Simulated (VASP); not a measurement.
All values below come from revPBE GGA, VASP's PBE PAW potentials (set 64) (plane waves; VASP).

VASP ran on this input.

**KPOINTS**
```
Automatic
0
Gamma
  9 9 9
```

### POSCAR
```
Mg2Sn
1.0
  0.0000000000   3.4297592624   3.4297592624
  3.4297592624   0.0000000000   3.4297592624
  3.4297592624   3.4297592624   0.0000000000
Mg Sn
2 1
Cart
  1.7148796312   1.7148796312   1.7148796312
  5.1446388936   5.1446388936   5.1446388936
  0.0000000000   0.0000000000   0.0000000000
```

INCAR:
```
# general
SYSTEM =Mg2Sn
PREC   =Accurate
ENCUT  =520
LREAL  =F   # projection in real space or not
LASPH  =T   # aspherical one-centre terms

# electronic loop
EDIFF  =1E-7   # SCF stop (eV)
NELM   =100   # most electronic steps
ALGO   =Normal   # blocked Davidson
LMAXMIX=4   # l cut-off of mixed one-centre charges

# smearing
ISMEAR =-5   # tetrahedra, Bloechl

# functional
GGA    =RE   # revPBE

# ions
ISIF   =2   # forces and stress, cell fixed

# output
LWAVE  =F
LCHARG =T
LORBIT =11
NEDOS  =601   # DOS grid

# other
LEFG   =T
```

POTCAR, in this order: Mg Sn_d (PBE.64 set). Program: vasp_std.

Output

**OSZICAR**
```
       N       E                     dE             d eps       ncg     rms          rms(c)
DAV:   1     0.917176865156E+02    0.91718E+02   -0.85326E+03   910   0.141E+03
DAV:   2     0.354004458782E+00   -0.91364E+02   -0.89787E+02   940   0.321E+02
DAV:   3    -0.689658984365E+01   -0.72506E+01   -0.71871E+01  1155   0.852E+01
DAV:   4    -0.708563226908E+01   -0.18904E+00   -0.18899E+00  1086   0.150E+01
DAV:   5    -0.709213545956E+01   -0.65032E-02   -0.65030E-02  1272   0.261E+00    0.316E+00
DAV:   6    -0.687438705996E+01    0.21775E+00   -0.26864E-01  1075   0.241E+00    0.181E+00
DAV:   7    -0.682130504660E+01    0.53082E-01   -0.21898E-01  1095   0.308E+00    0.496E-01
DAV:   8    -0.682382489789E+01   -0.25199E-02   -0.16144E-02  1045   0.175E+00    0.168E-01
DAV:   9    -0.682426038182E+01   -0.43548E-03   -0.12052E-03  1100   0.477E-01    0.296E-02
DAV:  10    -0.682427890957E+01   -0.18528E-04   -0.92714E-05  1038   0.789E-02    0.126E-02
DAV:  11    -0.682430737046E+01   -0.28461E-04   -0.72783E-05   990   0.564E-02    0.584E-03
DAV:  12    -0.682430793573E+01   -0.56526E-06   -0.13993E-06  1170   0.156E-02    0.332E-03
DAV:  13    -0.682430951059E+01   -0.15749E-05   -0.85776E-07  1005   0.458E-03    0.398E-04
DAV:  14    -0.682430946050E+01    0.50082E-07   -0.69995E-09   695   0.800E-04
   1 F= -.68243095E+01 E0= -.68243095E+01  d E =0.000000E+00
```

### OUTCAR
```
------------------------ aborting loop because EDIFF is reached ----------------------------------------
  FORCE on cell =-STRESS in cart. coord.  units (eV):
  Direction    XX          YY          ZZ          XY          YZ          ZX
  --------------------------------------------------------------------------------------
  Total       -0.0101032     -0.0101032     -0.0101032      0.0000000      0.0000000     -0.0000000
  in kB       -0.2006073     -0.2006073     -0.2006073      0.0000000      0.0000000     -0.0000000
  external PRESSURE =      -0.2006073 kB  Pullay stress =       0.0000000 kB
  volume of cell :       80.69
      direct lattice vectors                 reciprocal lattice vectors
     0.000000000  3.429759262  3.429759262    -0.145782827  0.145782827  0.145782827
     3.429759262  0.000000000  3.429759262     0.145782827 -0.145782827  0.145782827
     3.429759262  3.429759262  0.000000000     0.145782827  0.145782827 -0.145782827
  FREE ENERGIE OF THE ION-ELECTRON SYSTEM (eV)
  ---------------------------------------------------
  free  energy   TOTEN  =        -6.8243094605 eV

  energy  without entropy=       -6.8243094605  energy(sigma->0) =       -6.82430946

 total charge

# of ion       s       p       d       tot
------------------------------------------
    1        0.176   0.118   0.017   0.310
    2        0.176   0.118   0.017   0.310
    3        1.131   1.393   9.920  12.444
--------------------------------------------------
tot          1.484   1.628   9.953  13.065

 Electric field gradients after diagonalization (V/A^2)
 (convention: |V_zz| > |V_xx| > |V_yy|)
----------------------------------------------------------------------
 ion       V_xx      V_yy      V_zz     asymmetry (V_yy - V_xx)/ V_zz
----------------------------------------------------------------------
   1       0.000     0.000    -0.000       0.000
   2       0.000     0.000    -0.000       0.000
   3      -0.000    -0.000     0.000       0.000
```
(Selected blocks of OUTCAR.)

For a metal the tetrahedron method with Blöchl corrections gives inexact stress and forces.

The compound is Mg2Sn in the antifluorite structure. It was relaxed first.
